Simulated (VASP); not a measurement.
# LaSi2Ru2 (I4/mmm) in VASP: single point with r2SCAN

Aim: the single point of LaSi2Ru2 with r2SCAN.

Program: VASP 6.6.1. These are calculated values, not measurements. Logs are shortened: lines on timing, memory, paths and dates and some standing lists are left out, and cuts for length are marked.

**1. The cell of the first run**

It takes space group I4/mmm (No. 139, tetragonal). The conventional cell has a = 4.132 Å, b = 4.132 Å, c = 10.343 Å, α = 90.00°, β = 90.00°, γ = 90.00°. Within 3.3 Å of Si (site symmetry 4mm) lie 4 Ru at 2.43 Å and 1 Si at 2.63 Å and 4 La at 3.20 Å. Ru (site symmetry -4m2) has 4 Si at 2.43 Å and 4 Ru at 2.92 Å and 4 La at 3.31 Å within 3.4 Å. La (site symmetry 4/mmm) has 10 Si at 3.20 to 3.86 Å and 8 Ru at 3.31 Å and 4 La at 4.13 Å within 4.2 Å.

**2. Single point, r2SCAN**

POSCAR reads:

```
LaSi2Ru2
1.0
    0.0000000000      4.1320705600      0.0000000000
    4.1320705600      0.0000000000      0.0000000000
    2.0660347700      2.0660347700     -5.1716484300
Si Ru La
2 2 1
Direct
    0.3730000000      0.3730000000      0.2540000000
    0.6270000000      0.6270000000      0.7460000000
    0.7500000000      0.2500000000      0.5000000000
    0.2500000000      0.7500000000      0.5000000000
    0.0000000000      0.0000000000      0.0000000000
```

INCAR.step1 reads:

```
PREC = Accurate
ENCUT = 550
ISMEAR = -1
SIGMA = 0.1
LREAL = F
LASPH = T
NELM = 200
NBANDS = 32
GGA = PE
ALGO = Normal
EDIFF = 1E-5
LWAVE = T
LCHARG = F
GGA_COMPAT = F
LMAXMIX = 6
```

INCAR.step2 reads:

```
PREC = Accurate
ENCUT = 550
EDIFF = 1E-6
ISMEAR = -1
SIGMA = 0.1
LREAL = F
LASPH = T
NELM = 200
ALGO = Normal
ISIF = 2
LWAVE = F
LCHARG = F
METAGGA = R2SCAN
LMIXTAU = T
NBANDS = 32
ISTART = 1
GGA_COMPAT = F
LMAXMIX = 6
```

KPOINTS reads:

```
Automatic mesh
0
Gamma
  9 9 9
```

Potentials or basis: VASP PAW PBE potentials, release 64 (Si, Ru_pv, La).

Run with:

```bash
$ cat potpaw_PBE.64/Si/POTCAR potpaw_PBE.64/Ru_pv/POTCAR potpaw_PBE.64/La/POTCAR > POTCAR
$ cp INCAR.step1 INCAR
$ mpirun -np 1 vasp_std > vasp.out
$ cp INCAR.step2 INCAR
$ mpirun -np 1 vasp_std > vasp.out
```

OUTCAR:

```text
PREC = Accurate
   ENCUT = 550
   EDIFF = 1E-6
   ISMEAR = -1
   LREAL = F
   LASPH = T
   NELM = 200
   ISIF = 2
   METAGGA = R2SCAN
   ISTART = 1

 ion  position               nearest neighbor table
   1  0.373  0.373  0.254-   3 2.43   4 2.43   4 2.43   3 2.43   2 2.63   5 3.20   5 3.20   5 3.20
                             5 3.20
   2  0.627  0.627  0.746-   3 2.43   4 2.43   4 2.43   3 2.43   1 2.63   5 3.20   5 3.20   5 3.20
                             5 3.20
   3  0.750  0.250  0.500-   1 2.43   2 2.43   1 2.43   2 2.43   4 2.92   4 2.92   4 2.92   4 2.92
                             5 3.31   5 3.31   5 3.31   5 3.31
   4  0.250  0.750  0.500-   1 2.43   2 2.43   1 2.43   2 2.43   3 2.92   3 2.92   3 2.92   3 2.92
                             5 3.31   5 3.31   5 3.31   5 3.31
   5  0.000  0.000  0.000-   1 3.20   2 3.20   2 3.20   2 3.20   1 3.20   1 3.20   2 3.20   1 3.20
                             4 3.31   3 3.31   4 3.31   3 3.31   3 3.31   4 3.31   4 3.31   3 3.31

  LATTYP: Found a body centered tetragonal cell.
 ALAT       =     4.1320705600
 C/A-ratio  =     2.5031752749

  Lattice vectors:

 A1 = (  -2.0660347700,   2.0660357900,   5.1716484300)
 A2 = (   2.0660357900,  -2.0660347700,   5.1716484300)
 A3 = (   2.0660347700,   2.0660347700,  -5.1716484300)

Analysis of symmetry for initial positions (statically):
=====================================================================
 Subroutine PRICEL returns:
 Original cell was already a primitive cell.

 Routine SETGRP: Setting up the symmetry group for a
 body centered tetragonal supercell.

 Subroutine GETGRP returns: Found 16 space group operations
 (whereof 16 operations were pure point group operations)
 out of a pool of 16 trial point group operations.

The static configuration has the point symmetry D_4h.

Analysis of symmetry for dynamics (positions and initial velocities):
=====================================================================
 Subroutine PRICEL returns:
 Original cell was already a primitive cell.

 Routine SETGRP: Setting up the symmetry group for a
 body centered tetragonal supercell.

 Subroutine GETGRP returns: Found 16 space group operations
 (whereof 16 operations were pure point group operations)
 out of a pool of 16 trial point group operations.

The dynamic configuration has the point symmetry D_4h.

 Subroutine INISYM returns: Found 16 space group operations
 (whereof 16 operations are pure point group operations),
 and found     1 'primitive' translations

----------------------------------------------------------------------------------------

                                     Primitive cell

  volume of cell :      88.3008

  direct lattice vectors                    reciprocal lattice vectors
     0.000000000  4.132070560  0.000000000     0.000000000  0.242009420  0.096680949
     4.132070560  0.000000000  0.000000000     0.242009420  0.000000000  0.096680949
     2.066034770  2.066034770 -5.171648430     0.000000000  0.000000000 -0.193361945

  length of vectors
     4.132070560  4.132070560  5.939945019     0.260606533  0.260606533  0.193361945

  position of ions in fractional coordinates (direct lattice)
     0.373000000  0.373000000  0.254000000
     0.627000000  0.627000000  0.746000000
     0.750000000  0.250000000  0.500000000
     0.250000000  0.750000000  0.500000000
     0.000000000  0.000000000  0.000000000

  ion indices of the primitive-cell ions
   primitive index   ion index
                 1           1
                 2           2
                 3           3
                 4           4
                 5           5

----------------------------------------------------------------------------------------

 KPOINTS: Automatic mesh

Automatic generation of k-mesh.
 Grid dimensions read from file:
 generate k-points for:    9    9    9

 Generating k-lattice:

  Cartesian coordinates                     Fractional coordinates (reciprocal lattice)
     0.000000000  0.026889936  0.010742328     0.111111111  0.000000000 -0.000000000
     0.026889936  0.000000000  0.010742328     0.000000000  0.111111111 -0.000000000
     0.000000000  0.000000000 -0.021484661     0.000000000  0.000000000  0.111111111

  Length of vectors
     0.028956281  0.028956281  0.021484661

  Shift w.r.t. Gamma in fractional coordinates (k-lattice)
     0.000000000  0.000000000  0.000000000

 Subroutine IBZKPT returns following result:
 ===========================================

 Found     75 irreducible k-points:

 Following reciprocal coordinates:
            Coordinates               Weight
  0.000000  0.000000  0.000000      1.000000
  0.111111  0.000000  0.000000      8.000000
  0.222222  0.000000  0.000000      8.000000
  0.333333  0.000000  0.000000      8.000000
  0.444444  0.000000  0.000000      8.000000
  0.111111  0.111111  0.000000      8.000000
[... 16 lines left out ...]
 -0.333333  0.333333  0.000000      4.000000
  0.444444  0.444444  0.000000      8.000000
 [... further k-points ...]
   k-points           NKPTS =     75   k-points in BZ     NKDIM =     75   number of bands    NBANDS=     32
   number of dos      NEDOS =    301   number of ions     NIONS =      5
   total plane-waves  NPLWV =  49152
   dimension x,y,z NGX =    32 NGY =   32 NGZ =   48
   dimension x,y,z NGXF=    64 NGYF=   64 NGZF=   96
   ions per type =               2   2   1
   NGX,Y,Z   is equivalent  to a cutoff of  12.87, 12.87, 13.43 a.u.
   NGXF,Y,Z  is equivalent  to a cutoff of  25.75, 25.75, 26.87 a.u.
 SYSTEM =  unknown system
   PREC   = accura    normal or accurate (medium, high low for compatibility)
   ISTART =      1    job   : 0-new  1-cont  2-samecut
   ICHARG =      0    charge: 1-file 2-atom 10-const
   ISPIN  =      1    spin polarized calculation?
   LNONCOLLINEAR =      F non collinear calculations
   LSORBIT =      F    spin-orbit coupling
   LASPH  =      T    aspherical Exc in radial PAW
   ENCUT  =  550.0 eV  40.42 Ry    6.36 a.u.   7.90  7.90 11.36*2*pi/ulx,y,z
   NELM   =    200;   NELMIN=  2; NELMDL=  0     # of ELM steps
   EDIFF  = 0.1E-05   stopping-criterion for ELM
   LREAL  =      F    real-space projection
   EDIFFG = 0.1E-04   stopping-criterion for IOM
   NSW    =      0    number of steps for IOM
   IBRION =     -1    ionic relax: 0-MD 1-quasi-New 2-CG
   NFREE  =      0    steps in history (QN), initial steepest desc. (CG)
   ISIF   =      2    stress and relaxation
   ISYM   =      2    0-nonsym 1-usesym 2-fastsym
   POTIM  = 0.5000    time-step for ionic-motion
   TEBEG  =    0.0;   TEEND  =   0.0 temperature during run
   PSTRESS=    0.0 pullay stress
   NELECT =      47.0000    total number of electrons
   NUPDOWN=      -1.0000    fix difference up-down
   EMIN   =  10.00;   EMAX   =-10.00  energy-range for DOS
   EFERMI =   0.00;   METHOD = LEGACY
   ISMEAR =    -1;   SIGMA  =   0.10  broadening in eV -4-tet -1-fermi 0-gaus
   EFERMI_NEDOS =   21; number of points for ismear=-14 and -15
   IALGO  =     38    algorithm
   IMIX   =      4    mixing-type and parameters
     AMIX     =   0.40;   BMIX     =  1.00
     AMIX_MAG =   1.60;   BMIX_MAG =  1.00
  volume/ion in A,a.u.               =      17.66       119.18
  Fermi-wavevector in a.u.,A,eV,Ry     =   1.326740  2.507176 23.949522  1.760240
  Thomas-Fermi vector in A             =   2.456105
   LORBIT       =      0    0 simple, 1 ext, 2 COOP (PROOUT), +10 PAW based schemes
   METAGGA = R2SCAN    functional components
   LHFCALC =     F    Hartree Fock is set to
   AEXX    =    0.0000 exact exchange contribution
   IVDW    =     0    specifies the selected vdW correction
   LEPSILON=     F    determine dielectric tensor
   LRPA    =     F    only Hartree local field effects (RPA)
 non-spin polarized calculation
  energy-cutoff  :      550.00
  volume of cell :       88.30
 maximum number of plane-waves:      2616
   NGX = 15   NGY = 15   NGZ = 23

 number of electron      47.0000005 magnetization

 Free energy of the ion-electron system (eV)
  ---------------------------------------------------
  ext. energy  EPLUGINS =         0.00000000
  ---------------------------------------------------
  free energy    TOTEN  =      -102.61856286 eV

  energy without entropy =     -102.51774743  energy(sigma->0) =     -102.56815515

 E-fermi :   9.9800     XC(G=0): -12.4695

 val. band max:        9.9654409146   @ k =  -0.1111   0.4444   0.1111
 cond. band min:       9.9808588269   @ k =  -0.1111  -0.4444   0.1111
 fundamental gap:      0.0154179122
 Fermi energy:         9.9800246165

 k-point     1 :       0.0000    0.0000    0.0000
  band No.  band energies     occupation
      1     -33.6106      2.00000
      2     -33.6106      2.00000
      3     -33.4454      2.00000
      4     -33.3833      2.00000
      5     -33.3634      2.00000
      6     -33.3634      2.00000
[... 24 lines left out ...]
     31      13.2039      0.00000
     32      13.3249      0.00000

 k-point     2 :       0.1111    0.0000    0.0000
  band No.  band energies     occupation
      1     -33.6040      2.00000
      2     -33.6032      2.00000
      3     -33.4435      2.00000
      4     -33.3852      2.00000
      5     -33.3717      2.00000
      6     -33.3709      2.00000
[... 24 lines left out ...]
     31      13.2214      0.00000
     32      13.3141      0.00000
[... 733 lines left out ...]
     31      13.1175      0.00000
     32      13.1568      0.00000

 k-point    24 :       0.4444    0.4444    0.0000
  band No.  band energies     occupation
      1     -33.6463      2.00000
      2     -33.6389      2.00000
      3     -33.4142      2.00000
      4     -33.4120      2.00000
      5     -33.3461      2.00000
      6     -33.3385      2.00000
[... 24 lines left out ...]
     31      13.0579      0.00000
     32      13.0839      0.00000

 [... further k-points ...]

------------------------ aborting loop because EDIFF is reached ----------------------------------------

  FORCE on cell =-STRESS in cart. coord.  units (eV):
  Direction    XX          YY          ZZ          XY          YZ          ZX
  --------------------------------------------------------------------------------------
  -------------------------------------------------------------------------------------
  Total        0.8565803      0.8565803     -3.4664878     -0.0000000     -0.0000003     -0.0000003
  in kB       15.5422614     15.5422614    -62.8978513     -0.0000000     -0.0000062     -0.0000062
  external PRESSURE =     -10.6044428 kB  Pullay stress =       0.0000000 kB

 VOLUME and BASIS-vectors are now :
 -----------------------------------------------------------------------------
  energy-cutoff  :      550.00
  volume of cell :       88.30
      direct lattice vectors                 reciprocal lattice vectors
     0.000000000  4.132070560  0.000000000     0.000000000  0.242009420  0.096680949
     4.132070560  0.000000000  0.000000000     0.242009420  0.000000000  0.096680949
     2.066034770  2.066034770 -5.171648430     0.000000000  0.000000000 -0.193361945

 POSITION                                       TOTAL-FORCE (eV/Angst)
 -----------------------------------------------------------------------------------
      2.06604      2.06604     -1.31360        -0.000000     -0.000000     -1.389727
      4.13207      4.13207     -3.85805         0.000000      0.000000      1.389727
      2.06604      4.13207     -2.58582         0.000000      0.000000      0.000000
      4.13207      2.06604     -2.58582        -0.000000      0.000000      0.000000
      0.00000      0.00000      0.00000         0.000000     -0.000000      0.000000
 -----------------------------------------------------------------------------------
    total drift:                                0.000000      0.000000      0.000000

  FREE ENERGIE OF THE ION-ELECTRON SYSTEM (eV)
  ---------------------------------------------------
  free  energy   TOTEN  =      -102.6185628650 eV

  energy  without entropy=     -102.5177474325  energy(sigma->0) =     -102.56815515
```

Run time: 6.1 min. Hardware: 1 thread of Intel Xeon 6975P-C (Granite Rapids), shared host; peak memory 0.4 GiB.

Results:

- Free energy: -102.6186 eV
- Pressure: -1.1 GPa
- Largest force: 1.390 eV/Å
- Band gap on the k mesh: zero (an odd number of electrons rules out a gap without spin polarisation)

Forces on the atoms (eV/Å):
```
Si   0.000  0.000 -1.390
Si   0.000  0.000  1.390
Ru   0.000  0.000  0.000
Ru   0.000  0.000  0.000
La   0.000  0.000  0.000
```

Stress tensor (GPa, compression positive):
```
 1.55  0.00  0.00
 0.00  1.55  0.00
 0.00  0.00 -6.29
```

Caveat: the stress differs along the axes, from -6 to 2 GPa; the PAW data sets were made with another functional, which shifts forces and pressure a little; spin-orbit coupling is left out, which moves the levels of the heavy elements.
